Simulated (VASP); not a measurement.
A neutral Cu vacancy in Cu (fcc) against the size of the supercell and its k-mesh, ions relaxed at a fixed lattice constant. The reservoir is the same cell's perfect crystal. Method: PBE GGA, VASP's PBE PAW potentials (set 64) (plane waves; VASP).

Cells with an even electron count and no magnetic element ran without spin. The 1×1×1 rows sample Γ alone, which is far too coarse for a metal: their scatter comes from the k-mesh and says nothing about the vacancy. The host energy still shifts a little between the denser meshes too, so the differences between those rows mix cell size with k-mesh and aren't a clean size trend.

| perfect cell and k-mesh | host energy (eV/atom) | formation energy (eV) |
|---|---|---|
| 8 atoms, 1×1×1 | -1.7044 | 0.97 |
| 8 atoms, 6×6×6 | -3.7255 | 0.96 |
| 27 atoms, 1×1×1 | -4.0587 | 2.74 |
| 27 atoms, 4×4×4 | -3.7260 | 1.18 |
| 32 atoms, 4×4×4 | -3.7289 | 1.08 |
| 64 atoms, 1×1×1 | -3.5634 | 0.16 |
| 64 atoms, 3×3×3 | -3.7263 | … |
| 108 atoms, 1×1×1 | -3.5978 | 0.67 |

Task: What belongs in the gap?

Result: 
- 64 atoms, 3×3×3, formation energy (eV): 1.15

Runs of the series that failed, ran out of time, didn't relax or are held back are left out.

The cell is a supercell, built from Cu (fcc).
